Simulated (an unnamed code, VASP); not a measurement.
## K16F15: VASP beside the unnamed code

Wanted: the spread between two codes on one cell, functional and k mesh. The cell is taken from a series of runs on this material, whose earlier steps may have relaxed, scaled, displaced or heated it; both programs get it as it stands.

Program: the unnamed code. Level of theory: plane waves, with VASP 6.6.1 beside it; LDA. Results are calculated unless marked as measured.

## 1. Starting point

The cell holds 31 atoms: 16 K and 15 F. Its edges and angles: a = 9.256 Å, b = 9.256 Å, c = 9.256 Å, α = 109.5°, β = 109.5°, γ = 109.5°. It derives from KF. Nearest the centre at fractional (0.500, 0.500, 0.500): K2 at 2.87 Å, K5 at 2.87 Å, K16 at 2.87 Å, K6 at 2.87 Å, K13 at 2.87 Å, K4 at 2.87 Å, F25 at 3.72 Å, F27 at 3.72 Å. The cell carries charge +1.

## 2. VASP: G0W0 gap, LDA

Quasiparticle shifts depend on high empty states and on the cores, so they are the hardest test of two PAW sets.

Lines of VASP's logs that name or quote its potential files are left out.

The run reads the wave functions of an earlier VASP run, which isn't shown here.

Contents of INCAR:

```
SYSTEM = K16F15
PREC = Accurate
ENCUT = 520
ISMEAR = 0
SIGMA = 0.01
LREAL = Auto
GGA = CA
NELECT = 248
NBANDS = 410
ALGO = EVGW0
NELMGW = 1
ENCUTGW = 50
NOMEGA = 64
PRECFOCK = Fast
NBANDSGW = 132
LWAVE = .FALSE.
LCHARG = .FALSE.
```

Contents of POSCAR:

```
K16F15
1.0
   -5.3437000000      5.3437000000      5.3437000000
    5.3437000000     -5.3437000000      5.3437000000
    5.3437000000      5.3437000000     -5.3437000000
K F
16 15
Direct
    0.0000000000      0.0000000000      0.0000000000
    0.2319099522      0.2319099522      0.5000000000
    0.5000000000      0.5000000000      0.0000000000
    0.7680900478      0.7680900478      0.5000000000
    0.2319099522      0.5000000000      0.2319099522
    0.5000000000      0.7680900478      0.7680900478
    0.7500000000      0.0000000000      0.2500000000
    0.0000000000      0.2500000000      0.7500000000
    0.5000000000      0.0000000000      0.5000000000
    0.7500000000      0.2500000000      0.0000000000
    0.0000000000      0.5000000000      0.5000000000
    0.2500000000      0.7500000000      0.0000000000
    0.7680900478      0.5000000000      0.7680900478
    0.0000000000      0.7500000000      0.2500000000
    0.2500000000      0.0000000000      0.7500000000
    0.5000000000      0.2319099522      0.2319099522
    0.7464512306      0.7464512306      0.9929024613
    0.0000000000      0.0000000000      0.5000000000
    0.2535487694      0.2535487694      0.0070975387
    0.7464512306      0.9929024613      0.7464512306
    0.0070975387      0.2535487694      0.2535487694
    0.2535487694      0.5000000000      0.7464512306
    0.5000000000      0.7464512306      0.2535487694
    0.0000000000      0.5000000000      0.0000000000
    0.2535487694      0.7464512306      0.5000000000
    0.5000000000      0.0000000000      0.0000000000
    0.7464512306      0.2535487694      0.5000000000
    0.2535487694      0.0070975387      0.2535487694
    0.5000000000      0.2535487694      0.7464512306
    0.7464512306      0.5000000000      0.2535487694
    0.9929024613      0.7464512306      0.7464512306
```

Contents of KPOINTS:

```
Automatic mesh
0
Gamma
2 2 2
0 0 0
```

PAW data sets: K_sv_GW and F_GW (LDA family, release 64).

On the command line:

```bash
$ export OMP_NUM_THREADS=3
$ mpirun -np 1 vasp_std
```

Numbers of over 12 decimals in the logs are rounded to 6 here.

The log of the run:

```text
[banner, memory and clock lines left out]
running    1 mpi-ranks, on    1 nodes
[...]
Offloading initialized ...    1 GPUs detected
[...]
|                                                                             |
|           W    W    AA    RRRRR   N    N  II  N    N   GGGG   !!!           |
|           W    W   A  A   R    R  NN   N  II  NN   N  G    G  !!!           |
|           W    W  A    A  R    R  N N  N  II  N N  N  G       !!!           |
|           W WW W  AAAAAA  RRRRR   N  N N  II  N  N N  G  GGG   !            |
|           WW  WW  A    A  R   R   N   NN  II  N   NN  G    G                |
|           W    W  A    A  R    R  N    N  II  N    N   GGGG   !!!           |
|                                                                             |
|     The default for ENCUTGWSOFT is different in this version of VASP.       |
|     please manually set ENCUTGWSOFT =50 in the INCAR file.                  |
|                                                                             |

[...]
119.291    0.000  146.763    0.000  191.190    0.000  275.051    0.000
 responsefunction array rank=     496
 LDA part: xc-table for (Slater(with rela. corr.)+CA(PZ))
 , standard interpolation

 allocating  64 responsefunctions rank=   496
 shmem allocating  64 responsefunctions rank=   496
 response function shared by NCSHMEM nodes    1
 Doing            64  frequencies on each core in blocks of            64
NQ=   1    0.0000    0.0000    0.0000,
|.........|.........|.........|.........|.........|.........|.........|.........
 performed        892000 updates of chi_q(r,r)
 total number of BLAS operations       1503.66 Gflops
NQ=   2    0.5000    0.0000    0.0000,
|.........|.........|.........|.........|.........|.........|.........|.........
 performed       2108000 updates of chi_q(r,r)
 total number of BLAS operations       3898.61 Gflops
NQ=   3    0.5000    0.5000    0.5000,
|.........|.........|.........|.........|.........|.........|.........|.........
 performed       3000000 updates of chi_q(r,r)
 total number of BLAS operations       5612.24 Gflops
 resolving degeneracies of screened two electron integrals

 calculate QP shifts <psi_nk| G(iteration)W_0 |psi_nk>: iteration 1
 entering main loop
[key lines of the parts left out:]
E-fermi :   1.7450
```

Parts of OUTCAR (step 2):

```text
 QP shifts <psi_nk| G(iteration)W_0 |psi_nk>: iteration 1
 for sc-GW calculations column KS-energies equals QP-energies in previous step
 and V_xc(KS)=  KS-energies - (<T + V_ion + V_H > + <T+V_H+V_ion>^1  + <V_x>^1)
 k-point   1 :       0.0000    0.0000    0.0000
  band No.  KS-energies  QP-energies   sigma(KS)   V_xc(KS)     V^pw_x(r,r')   Z            occupation Imag(sigma)
    ...
    121      -0.8764      -3.2251     -24.5697     -21.5754     -29.1220       0.7844       2.0000       0.1156
    122      -0.8070      -3.1559     -24.7154     -21.7160     -29.3118       0.7831       2.0000       0.1164
    123      -0.8070      -3.1559     -24.7154     -21.7160     -29.3118       0.7831       2.0000       0.1164
    124      -0.8070      -3.1559     -24.7154     -21.7160     -29.3118       0.7831       2.0000       0.1164
    125       4.2970       5.9361      -5.3567      -7.1951      -3.0433       0.8916       0.0000      -0.0473
    126       5.9898       7.8727      -6.1190      -8.2463      -3.8023       0.8851       0.0000      -0.0518
    127       7.0441       9.7204      -5.8925      -8.9127      -3.5069       0.8861       0.0000      -0.0491
    128       7.0441       9.7204      -5.8925      -8.9127      -3.5069       0.8861       0.0000      -0.0491
    ...

[... 3 further parts left out ...]
[key lines of the parts left out:]
E-fermi :   1.7450
```

## 3. The unnamed code: G0W0 gap, LDA

The unnamed code runs on its PAW soft_1 files.

The same cell, functional (in two slightly different forms) and mesh now go to the unnamed code, which takes its cutoff from its data sets.

Contents of input.yaml:

```yaml
crystal:
  lattice:
    - [-5.3437, 5.3437, 5.3437]
    - [5.3437, -5.3437, 5.3437]
    - [5.3437, 5.3437, -5.3437]
  atoms:
    - { symbol: K, position: [0.0, 0.0, 0.0] }
    - { symbol: K, position: [0.2319099522, 0.2319099522, 0.5] }
    - { symbol: K, position: [0.5, 0.5, 0.0] }
    - { symbol: K, position: [0.7680900478, 0.7680900478, 0.5] }
    - { symbol: K, position: [0.2319099522, 0.5, 0.2319099522] }
    - { symbol: K, position: [0.5, 0.7680900478, 0.7680900478] }
    - { symbol: K, position: [0.75, 0.0, 0.25] }
    - { symbol: K, position: [0.0, 0.25, 0.75] }
    - { symbol: K, position: [0.5, 0.0, 0.5] }
    - { symbol: K, position: [0.75, 0.25, 0.0] }
    - { symbol: K, position: [0.0, 0.5, 0.5] }
    - { symbol: K, position: [0.25, 0.75, 0.0] }
    - { symbol: K, position: [0.7680900478, 0.5, 0.7680900478] }
    - { symbol: K, position: [0.0, 0.75, 0.25] }
    - { symbol: K, position: [0.25, 0.0, 0.75] }
    - { symbol: K, position: [0.5, 0.2319099522, 0.2319099522] }
    - { symbol: F, position: [0.7464512306, 0.7464512306, -0.0070975387] }
    - { symbol: F, position: [0.0, 0.0, 0.5] }
    - { symbol: F, position: [0.2535487694, 0.2535487694, 0.0070975387] }
    - { symbol: F, position: [0.7464512306, -0.0070975387, 0.7464512306] }
    - { symbol: F, position: [0.0070975387, 0.2535487694, 0.2535487694] }
    - { symbol: F, position: [0.2535487694, 0.5, 0.7464512306] }
    - { symbol: F, position: [0.5, 0.7464512306, 0.2535487694] }
    - { symbol: F, position: [0.0, 0.5, 0.0] }
    - { symbol: F, position: [0.2535487694, 0.7464512306, 0.5] }
    - { symbol: F, position: [0.5, 0.0, 0.0] }
    - { symbol: F, position: [0.7464512306, 0.2535487694, 0.5] }
    - { symbol: F, position: [0.2535487694, 0.0070975387, 0.2535487694] }
    - { symbol: F, position: [0.5, 0.2535487694, 0.7464512306] }
    - { symbol: F, position: [0.7464512306, 0.5, 0.2535487694] }
    - { symbol: F, position: [-0.0070975387, 0.7464512306, 0.7464512306] }
total_charge: 1
kpoints:
  mp_grid: { grid: [2, 2, 2] }
hamiltonian:
  xc: lda
  pseudopotentials: { kind: paw, paw: { folder: soft_1 }, xc_functional: pbe }
scf:
  occupations: { method: fixed }
gw:
  n_empty_bands: 286
  ecut_chi: 50
  qp_bands: [v5, c5]
  qp_kpoints: band_edges
  screening: { model: contour_deformation }
```

On the command line:

```bash
$ dft run input.yaml --threads 8 --pin off --max-ram 17510MiB --backend cpu --events-out ev --progress --plain --runs-dir out
```

The log of the run:

```text
Engine: dft, aarch64-unknown-linux-gnu
Pseudopotentials: kind: paw
Pseudopotential: K, paw, valence charge 9, recommended cutoff 420 eV (normal), soft_1/K.paw
Pseudopotential: F, paw, valence charge 7, recommended cutoff 420 eV (normal), soft_1/F.paw
Functional definition: SPW92
  exchange = slater_x
  correlation = pw_c
Crystal: 31 atoms, lattice volume = 610.360 Å³
Basis set: ecut = 420 eV, 11993 PW (Γ)
Bands: 155, of which v1, the nominal top of the filled ones, is band 124 counted from 1 (123 counted from 0)
Symmetry: 48 space group operations
Space group: Im-3m (ITA 229), of the structure as read, at distance tolerance 8.5e-5 Å
k-points: 3 of 8
Non-local potential: K, projectors of the file, l = 0: 3, l = 1: 2, l = 2: 2
Non-local potential: F, projectors of the file, l = 0: 2, l = 1: 2, l = 2: 1
PAW form: soft (Blöchl's): semilocal exchange-correlation on the pseudo side does not see the compensation charge
PAW frozen core: K, regenerated for the run's functional, and the local potential with it (the file was generated under x = pbe(κ = 0.804, μ = 0.219515), c = pbe(β = 0.066725))
PAW frozen core: F, regenerated for the run's functional, and the local potential with it (the file was generated under x = pbe(κ = 0.804, μ = 0.219515), c = pbe(β = 0.066725))
PAW one-centre angular grid: K, 110 points (default); XC on 64 Gauss nodes
PAW one-centre angular grid: F, 110 points (default); XC on 64 Gauss nodes
Initial density: superposition of atomic densities (chi_scale 0.1, normalization cell, long waves kept (reshape's long-wave potential 0.14 eV rms))
Initial wavefunctions: pseudopotential atomic-orbital guess
Functional: x = slater, c = lda
SCF iter   1: F=—  HF=-35948.073362 eV  |F-HF|=—  |Δ(HF+E_count)|=         —  Δρ=2.12e-1  dr2=2.41e2  ethr=3.10e-3  ⟨swp⟩=5.0  Hψ=1469  notcnv=0  defer=81
preconditioner: auto → Resta (q_TF=auto, 2.348 Å⁻¹)  ε∞=3.3  [insulator: Δε(μ)=1.184 eV  Ē_g=14.680 eV  n_scr=134 (ndim 8)  ℏωp=22.1 eV  f_vac=0.004  ε∞_Penn≈3.3]
SCF iter   2: F=—  HF=-35904.625721 eV  |F-HF|=—  |Δ(HF+E_count)|=    4.34e1  Δρ=1.14e-1  dr2=4.31e1  ethr=3.10e-3  ⟨swp⟩=3.0  Hψ=1084  notcnv=0  defer=84
SCF iter   3: F=—  HF=-35893.731935 eV  |F-HF|=—  |Δ(HF+E_count)|=    1.09e1  Δρ=2.56e-2  dr2=3.62e0  ethr=3.10e-3  ⟨swp⟩=2.3  Hψ=833  notcnv=0  defer=76
SCF iter   4: F=—  HF=-35893.017735 eV  |F-HF|=—  |Δ(HF+E_count)|=   7.14e-1  Δρ=9.71e-3  dr2=5.66e-1  ethr=1.46e-3  ⟨swp⟩=2.0  Hψ=840  notcnv=0  defer=83
SCF iter   5: F=—  HF=-35892.917953 eV  |F-HF|=—  |Δ(HF+E_count)|=   9.98e-2  Δρ=1.61e-3  dr2=1.57e-2  ethr=2.28e-4  ⟨swp⟩=2.0  Hψ=534  notcnv=0  defer=85
SCF iter   6: F=—  HF=-35892.922335 eV  |F-HF|=—  |Δ(HF+E_count)|=   4.38e-3  Δρ=4.98e-4  dr2=2.04e-3  ethr=6.34e-6  ⟨swp⟩=3.0  Hψ=676  notcnv=0  defer=86
SCF iter   7: F=—  HF=-35892.923568 eV  |F-HF|=—  |Δ(HF+E_count)|=   1.23e-3  Δρ=6.02e-4  dr2=1.57e-3  ethr=8.22e-7  ⟨swp⟩=3.0  Hψ=727  notcnv=0  defer=85
SCF iter   8: F=—  HF=-35892.923322 eV  |F-HF|=—  |Δ(HF+E_count)|=   2.46e-4  Δρ=1.36e-4  dr2=1.54e-4  ethr=6.31e-7  ⟨swp⟩=2.0  Hψ=719  notcnv=0  defer=83
SCF iter   9: F=—  HF=-35892.923362 eV  |F-HF|=—  |Δ(HF+E_count)|=   4.05e-5  Δρ=2.51e-5  dr2=3.68e-6  ethr=6.20e-8  ⟨swp⟩=2.0  Hψ=766  notcnv=0  defer=79
SCF iter  10: F=—  HF=-35892.923364 eV  |F-HF|=—  |Δ(HF+E_count)|=   1.87e-6  Δρ=6.06e-6  dr2=2.67e-7  ethr=1.48e-9  ⟨swp⟩=2.0  Hψ=726  notcnv=0  defer=74
SCF iter  11: F=-35892.923364 eV  HF=-35892.923364 eV  |F-HF|=2.81e-9  |Δ(HF+E_count)|=   1.41e-7  Δρ=2.26e-6  dr2=2.33e-8  ethr=4.03e-11  ⟨swp⟩=12.0  Hψ=2239  notcnv=0
SCF 1 converged in 11 iterations: F = -35892.923364 eV  dr2 = 2.33e-8
  greatest PAW one-centre occupation: 0.985 electrons in one spin orbital (limit 2), on the K atom at site 15 (counted from 0), in its partial waves of l = 0
NSCF: frozen V_eff on 3 k-points
G₀W₀ screening: q 1/3
[... further progress lines ...]
NSCF: frozen V_eff on 1 k-points
SCF converged after 11 iterations
Free energy (F): -35892.923364 eV
Harris-Foulkes:  -35892.923364 eV  (|F-HF|=2.81e-9)
Internal energy: -35892.923364 eV  (E = F + TS)
E sigma→0 (E₀):  -35892.923364 eV
Fermi energy:    1.065491 eV
--- Per-component energies (eV) ---
  E_band       = -2043.434216
  E_kinetic    = 7017.194076
  E_local      = -17972.516526  (includes V_loc(G=0)·N_el)
  E_nonlocal   = 1583.279218
  E_hartree    = 6508.904029
  E_xc         = -3266.577803
  E_vxc        = -4094.612107  (∫ρ·V_xc dr)
  E_paw        = -14758.767480  (= ΣΔE_a)
  E_vpaw       = -1594.591639  (= ΣTr[D̂ρ^β])
  E_aug_tail   = 0.010540  (compensation charges beyond the density's cutoff)
  E_ewald      = -15010.268196
  E_core_change = 5.818779  (= ΣΔE_core)
  E_smearing   = -0.000000  (= −TS)
  E_closure    = 0.000000  (closes the sum)
  E_deformation_potential = 12.653021  (in the stress; not in F)
  Σ components = -35892.923364   (vs F -35892.923364, Δ=0.00e0)
--- Band table (eV) ---
  k-point 0: bands = [... 120 lower, 0.9983, 1.0655, 1.0655, 1.0655, 6.1683, 7.8653, 8.9274, 8.9274, ... 27 higher]
  k-point 1: bands = [... 120 lower, 0.9579, 0.9644, 1.0231, 1.0264, 6.6189, 7.7473, 8.5186, 8.8902, ... 27 higher]
  k-point 2: bands = [... 120 lower, 1.0220, 1.0445, 1.0445, 1.0445, 6.6536, 8.4739, 8.4739, 8.4739, ... 27 higher]
--- G₀W₀: contour deformation, 5 samples at zero and on the imaginary axis and 2 off it, 8 q-points, 286 empty bands' worth ---
  eigenvalues of the whole cell's RPA ε∞ on this k-mesh (on a slab, of 1 + 4πα/V) = 1.9198, 1.9198, 1.9198; static W/v taken at q = 0 is 0.520898
  bands read: the sum over 410 bands ends inside a degenerate multiplet in 2 slots, whose members it reads at an even weight; the widest, k=0: bands 410 to 412 (counted from 1) at 1/3 each
  gw.qp_kpoints: band_edges: 3 of 3 stored k-points solved, in 1 pass; an edge of the gap read off the rows below is read off those points alone
    ik  band        ε_KS         Σx   Σc(E_QP)       V_xc       Z   E_QP_lin       E_QP  E_QP is
     0   120      0.9983   -30.4695     5.3525   -22.9323  0.7886    -1.2586    -1.1863  root
     0   121      0.9983   -30.4695     5.3525   -22.9323  0.7886    -1.2586    -1.1863  root
     0   122      1.0655   -30.6312     5.4027   -23.0448  0.7876    -1.1906    -1.1182  root
     0   123      1.0655   -30.6312     5.4027   -23.0448  0.7876    -1.1906    -1.1182  root
     0   124      1.0655   -30.6312     5.4027   -23.0448  0.7876    -1.1906    -1.1182  root
     0   125      6.1683    -3.8066    -2.5064    -7.9661  0.8971     7.8388     7.8214  root
     0   126      7.8653    -4.6088    -2.5624    -9.0571  0.8895     9.7782     9.7512  root
     0   127      8.9274    -3.8126    -2.7571    -9.2052  0.8908    11.6145    11.5629  root
     0   128      8.9274    -3.8126    -2.7571    -9.2052  0.8908    11.6145    11.5629  root
     0   129      8.9274    -3.8126    -2.7571    -9.2052  0.8908    11.6145    11.5629  root
     1   120      0.9122   -30.1544     5.3001   -22.6658  0.7895    -1.3494    -1.2763  root
     1   121      0.9579   -30.2827     5.3256   -22.7733  0.7890    -1.2984    -1.2260  root
     1   122      0.9644   -30.3138     5.3286   -22.8013  0.7889    -1.2919    -1.2195  root
     1   123      1.0231   -30.4568     5.3739   -22.8983  0.7881    -1.2341    -1.1615  root
     1   124      1.0264   -30.4763     5.3777   -22.9144  0.7880    -1.2303    -1.1578  root
     1   125      6.6189    -3.9531    -2.3076    -7.8098  0.8946     8.1844     8.1680  root
     1   126      7.7473    -5.6572    -2.6903   -10.3682  0.8876     9.7954     9.7680  root
     1   127      8.5186    -5.8266    -2.6829   -10.5975  0.8842    10.6397    10.6066  root
     1   128      8.8902    -5.1692    -2.6033    -9.9005  0.8847    11.0555    11.0181  root
     1   129      8.8911    -5.3549    -2.6270   -10.1453  0.8839    11.0929    11.0544  root
     2   120      1.0220   -30.4722     5.3772   -22.9088  0.7879    -1.2370    -1.1643  root
     2   121      1.0220   -30.4722     5.3772   -22.9088  0.7879    -1.2370    -1.1643  root
     2   122      1.0445   -30.5601     5.3915   -22.9842  0.7879    -1.2124    -1.1399  root
     2   123      1.0445   -30.5601     5.3915   -22.9842  0.7879    -1.2124    -1.1399  root
     2   124      1.0445   -30.5601     5.3915   -22.9842  0.7879    -1.2124    -1.1399  root
     2   125      6.6536    -3.4620    -2.3214    -7.3212  0.8960     8.2079     8.1914  root
     2   126      8.4739    -5.4121    -2.7166   -10.2060  0.8863    10.5831    10.5511  root
     2   127      8.4739    -5.4121    -2.7166   -10.2060  0.8863    10.5831    10.5511  root
     2   128      8.4739    -5.4121    -2.7166   -10.2060  0.8863    10.5831    10.5511  root
     2   129      8.6204    -5.9663    -2.7933   -10.9396  0.8841    10.8350    10.8003  root
```

Run time: 60 s. Hardware: 8 threads of Arm Neoverse V1, shared host; peak memory 3 GiB.

## 4. Comparison

Known differences besides the potentials themselves: the two LDA forms differ slightly; fixed occupations in the unnamed code, narrow Gaussian smearing in VASP; the cutoff is 420 eV in the unnamed code and 520 eV in VASP (PREC = Accurate, projectors in real space); VASP's log shows a relativistic correction to its local exchange, the unnamed code's none; the unnamed code integrates over frequency by contour deformation, VASP on a grid of NOMEGA points; the unnamed code's G0W0 levels solve the quasiparticle equation, VASP's are linearised. Total energies have different zeros and are not compared.

Compared:

```csv
quantity,unnamed code,VASP,difference
G0W0 gap on the mesh (eV),8.94,9.09,-0.15
Kohn-Sham gap under it (eV),5.10,5.10,0.00
```

The cell carries a charge of +1 e against a uniform background, so its pressure also hangs on how the neutralising background is counted, and in a defect's cell a gap may be the spacing between its levels.

## 5. Summary of results

- difference in G0W0 gap on the mesh (G0W0 gap, LDA): -0.15 eV

The difference in G0W0 gap on the mesh is -0.15 eV (G0W0 gap, LDA). What causes the difference of the G0W0 gap, LDA pair stays open here. Such differences can come from data sets, numerical settings and the points named under the comparisons, not from the functional's error against experiment.

[Lines on the potential files, build, host, timing and source positions are cut from VASP's logs without a mark.]

[Logs are printed without paths, hosts, clocks, repeated set-up lines and the standing remarks that a program may print on its own settings, such as how far it seeks lower states.]

[Hosts, paths, dates, database ids (printed as entryN), source tags and the programs' standing remarks are cut or masked in the printed files.]

[VASP runs that did not converge can be left out without a line of their own.]
